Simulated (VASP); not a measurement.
# Y3SnPb (Pm-3m) in VASP: single point with r2SCAN

Aim: the single point of Y3SnPb with r2SCAN.

All numbers are computed with VASP 6.6.1; they aren't measurements. Logs are shortened: lines on timing, memory, paths and dates and some standing lists are left out, and cuts for length are marked.

**1. The cell of the first run**

It takes space group Pm-3m (No. 221, cubic). The conventional cell has a = 5.601 Å, b = 5.601 Å, c = 5.601 Å, α = 90.00°, β = 90.00°, γ = 90.00°. Pb (site symmetry m-3m) has 12 Y at 3.96 Å and 8 Sn at 4.85 Å within 5.2 Å. Sn (site symmetry m-3m) has 6 Y at 2.80 Å within 3.7 Å. Y (site symmetry 4/mmm) has 2 Sn at 2.80 Å within 3.7 Å.

**2. Single point, r2SCAN**

Input file POSCAR:

```
Y3SnPb
1.0
    5.6013336926      0.0000000000      0.0000000000
    0.0000000000      5.6013336926      0.0000000000
    0.0000000000      0.0000000000      5.6013336926
Pb Sn Y
1 1 3
Direct
    0.0000000000      0.0000000000      0.0000000000
    0.5000000000      0.5000000000      0.5000000000
    0.5000000000      0.5000000000      0.0000000000
    0.0000000000      0.5000000000      0.5000000000
    0.5000000000      0.0000000000      0.5000000000
```

Input file INCAR.step1:

```
SYSTEM = Y3SnPb
PREC = Accurate ; ENCUT = 520
ISMEAR = 1 ; SIGMA = 0.1
LREAL = .FALSE. ; LASPH = .TRUE.
NELM = 100 ; NBANDS = 38
GGA = PE ; ALGO = Normal
EDIFF = 1E-4 ; LWAVE = .TRUE.
LCHARG = .FALSE.
```

Input file INCAR.step2:

```
SYSTEM = Y3SnPb
PREC = Accurate ; ENCUT = 520
EDIFF = 1E-7 ; ISMEAR = 1
SIGMA = 0.1 ; LREAL = .FALSE.
LASPH = .TRUE. ; NELM = 100
ALGO = Normal ; ISIF = 2
LWAVE = .FALSE. ; LCHARG = .FALSE.
METAGGA = R2SCAN ; LMIXTAU = .TRUE.
NBANDS = 38 ; ISTART = 1
```

Input file KPOINTS:

```
regular mesh
0
G
  4 4 4
  0 0 0
```

Potentials or basis: VASP PAW PBE potentials, release 64 (Pb_d, Sn_d, Y_sv).

Run with:

```bash
> cat potpaw_PBE.64/Pb_d/POTCAR potpaw_PBE.64/Sn_d/POTCAR potpaw_PBE.64/Y_sv/POTCAR > POTCAR
> cp INCAR.step1 INCAR
> mpirun -np 1 vasp_std > vasp.out
> cp INCAR.step2 INCAR
> mpirun -np 1 vasp_std > vasp.out
```

OUTCAR:

```text
SYSTEM = Y3SnPb
   PREC = Accurate
   ENCUT = 520
   EDIFF = 1E-7
   ISMEAR = 1
   LREAL = .FALSE.
   LASPH = .TRUE.
   NELM = 100
   ISIF = 2
   METAGGA = R2SCAN
   ISTART = 1

 ion  position               nearest neighbor table
   1  0.000  0.000  0.000-   3 3.96   4 3.96   5 3.96   4 3.96   5 3.96   3 3.96   4 3.96   4 3.96
                             3 3.96   5 3.96   5 3.96   3 3.96
   2  0.500  0.500  0.500-   3 2.80   4 2.80   5 2.80   3 2.80   5 2.80   4 2.80
   3  0.500  0.500  0.000-   2 2.80   2 2.80   4 3.96   5 3.96   1 3.96   4 3.96   5 3.96   1 3.96
                             5 3.96   5 3.96   1 3.96   4 3.96   4 3.96   1 3.96
   4  0.000  0.500  0.500-   2 2.80   2 2.80   3 3.96   5 3.96   1 3.96   3 3.96   1 3.96   5 3.96
                             1 3.96   1 3.96   3 3.96   5 3.96   3 3.96   5 3.96
   5  0.500  0.000  0.500-   2 2.80   2 2.80   3 3.96   4 3.96   1 3.96   3 3.96   1 3.96   3 3.96
                             4 3.96   3 3.96   1 3.96   4 3.96   1 3.96   4 3.96

  LATTYP: Found a simple cubic cell.
 ALAT       =     5.6013336926

  Lattice vectors:

 A1 = (   5.6013336926,   0.0000000000,   0.0000000000)
 A2 = (   0.0000000000,   5.6013336926,   0.0000000000)
 A3 = (   0.0000000000,   0.0000000000,   5.6013336926)

Analysis of symmetry for initial positions (statically):
=====================================================================
 Subroutine PRICEL returns:
 Original cell was already a primitive cell.

 Routine SETGRP: Setting up the symmetry group for a
 simple cubic supercell.

 Subroutine GETGRP returns: Found 48 space group operations
 (whereof 48 operations were pure point group operations)
 out of a pool of 48 trial point group operations.

The static configuration has the point symmetry O_h .

Analysis of symmetry for dynamics (positions and initial velocities):
=====================================================================
 Subroutine PRICEL returns:
 Original cell was already a primitive cell.

 Routine SETGRP: Setting up the symmetry group for a
 simple cubic supercell.

 Subroutine GETGRP returns: Found 48 space group operations
 (whereof 48 operations were pure point group operations)
 out of a pool of 48 trial point group operations.

The dynamic configuration has the point symmetry O_h .

 Subroutine INISYM returns: Found 48 space group operations
 (whereof 48 operations are pure point group operations),
 and found     1 'primitive' translations

----------------------------------------------------------------------------------------

                                     Primitive cell
[... 86 lines left out ...]
   IBRION =     -1    ionic relax: 0-MD 1-quasi-New 2-CG
   NFREE  =      0    steps in history (QN), initial steepest desc. (CG)
   ISIF   =      2    stress and relaxation
   ISYM   =      2    0-nonsym 1-usesym 2-fastsym
   POTIM  = 0.5000    time-step for ionic-motion
   TEBEG  =    0.0;   TEEND  =   0.0 temperature during run
   PSTRESS=    0.0 pullay stress
   NELECT =      61.0000    total number of electrons
   NUPDOWN=      -1.0000    fix difference up-down
   EMIN   =  10.00;   EMAX   =-10.00  energy-range for DOS
   EFERMI =   0.00;   METHOD = LEGACY
   ISMEAR =     1;   SIGMA  =   0.10  broadening in eV -4-tet -1-fermi 0-gaus
   EFERMI_NEDOS =   21; number of points for ismear=-14 and -15
   IALGO  =     38    algorithm
   IMIX   =      4    mixing-type and parameters
     AMIX     =   0.40;   BMIX     =  1.00
     AMIX_MAG =   1.60;   BMIX_MAG =  1.00
  volume/ion in A,a.u.               =      35.15       237.19
  Fermi-wavevector in a.u.,A,eV,Ry     =   1.150518  2.174163 18.009911  1.323691
  Thomas-Fermi vector in A             =   2.287181
   LORBIT       =      0    0 simple, 1 ext, 2 COOP (PROOUT), +10 PAW based schemes
   METAGGA = R2SCAN    functional components
   LHFCALC =     F    Hartree Fock is set to
   AEXX    =    0.0000 exact exchange contribution
   IVDW    =     0    specifies the selected vdW correction
   LEPSILON=     F    determine dielectric tensor
   LRPA    =     F    only Hartree local field effects (RPA)
 non-spin polarized calculation
 Methfessel and Paxton  Order N= 1 SIGMA  =   0.10
  energy-cutoff  :      520.00
  volume of cell :      175.74
 maximum number of plane-waves:      4748
 NGX is ok and might be reduce to    42
   NGX = 21   NGY = 21   NGZ = 21

 number of electron      61.0000032 magnetization

 Free energy of the ion-electron system (eV)
  ---------------------------------------------------
  ext. energy  EPLUGINS =         0.00000000
  ---------------------------------------------------
  free energy    TOTEN  =      -142.72486109 eV

  energy without entropy =     -142.72668555  energy(sigma->0) =     -142.72546924

 E-fermi :   4.1555     XC(G=0):  -9.7181

 val. band max:        4.0162303343   @ k =   0.2500   0.2500   0.0000
 cond. band min:       4.1822227336   @ k =   0.2500   0.0000   0.0000
 fundamental gap:      0.1659923993
 Fermi energy:         4.1554661270

 k-point     1 :       0.0000    0.0000    0.0000
  band No.  band energies     occupation
      1     -41.0369      2.00000
      2     -41.0170      2.00000
      3     -41.0170      2.00000
      4     -20.4530      2.00000
      5     -20.4530      2.00000
      6     -20.4530      2.00000
[... 399 lines left out ...]
     37       5.3626     -0.00000
     38       6.7982      0.00000

------------------------ aborting loop because EDIFF is reached ----------------------------------------

  FORCE on cell =-STRESS in cart. coord.  units (eV):
  Direction    XX          YY          ZZ          XY          YZ          ZX
  --------------------------------------------------------------------------------------
  -------------------------------------------------------------------------------------
  Total        1.0289612      1.0289612      1.0289612     -0.0000000     -0.0000000      0.0000000
  in kB        9.3807001      9.3807001      9.3807001     -0.0000000     -0.0000000      0.0000000
  external PRESSURE =       9.3807001 kB  Pullay stress =       0.0000000 kB

 VOLUME and BASIS-vectors are now :
 -----------------------------------------------------------------------------
  energy-cutoff  :      520.00
  volume of cell :      175.74
      direct lattice vectors                 reciprocal lattice vectors
     5.601333693  0.000000000  0.000000000     0.178528910  0.000000000  0.000000000
     0.000000000  5.601333693  0.000000000     0.000000000  0.178528910  0.000000000
     0.000000000  0.000000000  5.601333693     0.000000000  0.000000000  0.178528910

 POSITION                                       TOTAL-FORCE (eV/Angst)
 -----------------------------------------------------------------------------------
      0.00000      0.00000      0.00000         0.000000      0.000000      0.000000
      2.80067      2.80067      2.80067         0.000000      0.000000      0.000000
      2.80067      2.80067      0.00000         0.000000      0.000000      0.000000
      0.00000      2.80067      2.80067         0.000000      0.000000      0.000000
      2.80067      0.00000      2.80067         0.000000      0.000000      0.000000
 -----------------------------------------------------------------------------------
    total drift:                                0.000000     -0.000000     -0.000000

  FREE ENERGIE OF THE ION-ELECTRON SYSTEM (eV)
  ---------------------------------------------------
  free  energy   TOTEN  =      -142.7248610895 eV

  energy  without entropy=     -142.7266855460  energy(sigma->0) =     -142.72546924
```

OSZICAR.step1:

```text
N       E                     dE             d eps       ncg     rms          rms(c)
DAV:   1     0.589126479934E+03    0.58913E+03   -0.28554E+04   760   0.171E+03
DAV:   2     0.438597848650E+02   -0.54527E+03   -0.53254E+03   766   0.492E+02
DAV:   3    -0.232940626894E+02   -0.67154E+02   -0.65013E+02  1106   0.162E+02
DAV:   4    -0.293046533619E+02   -0.60106E+01   -0.59486E+01  1272   0.413E+01
DAV:   5    -0.296193404911E+02   -0.31469E+00   -0.31388E+00  1212   0.704E+00    0.450E+01
DAV:   6    -0.273327771298E+02    0.22866E+01   -0.41534E+00  1032   0.197E+01    0.287E+01
DAV:   7    -0.271349972278E+02    0.19778E+00   -0.59483E+00   996   0.125E+01    0.576E+00
DAV:   8    -0.270583356900E+02    0.76662E-01   -0.19168E+00  1048   0.778E+00    0.230E+00
DAV:   9    -0.270501874710E+02    0.81482E-02   -0.10788E-01  1032   0.280E+00    0.740E-01
DAV:  10    -0.270492294528E+02    0.95802E-03   -0.19846E-02   974   0.971E-01    0.517E-01
DAV:  11    -0.270489653149E+02    0.26414E-03   -0.29666E-03  1104   0.447E-01    0.243E-01
DAV:  12    -0.270489462279E+02    0.19087E-04   -0.13619E-04   624   0.766E-02
   1 F= -.27048946E+02 E0= -.27048988E+02  d E =0.125972E-03
```

Run time: 2.5 min. Hardware: 1 thread of Intel Xeon 6975P-C (Granite Rapids), shared host; peak memory 0.33 GiB.

Results:

```yaml
Free_energy: -142.7249 eV
Pressure: 0.9 GPa
Band_gap_on_the_k_mesh: zero (an odd number of electrons rules out a gap without spin polarisation)
```

Caveat: the PAW data sets were made with another functional, which shifts forces and pressure a little; spin-orbit coupling is left out, which moves the levels of the heavy elements.

The gap in the log of VASP goes by the Fermi energy; the results here count the filled bands.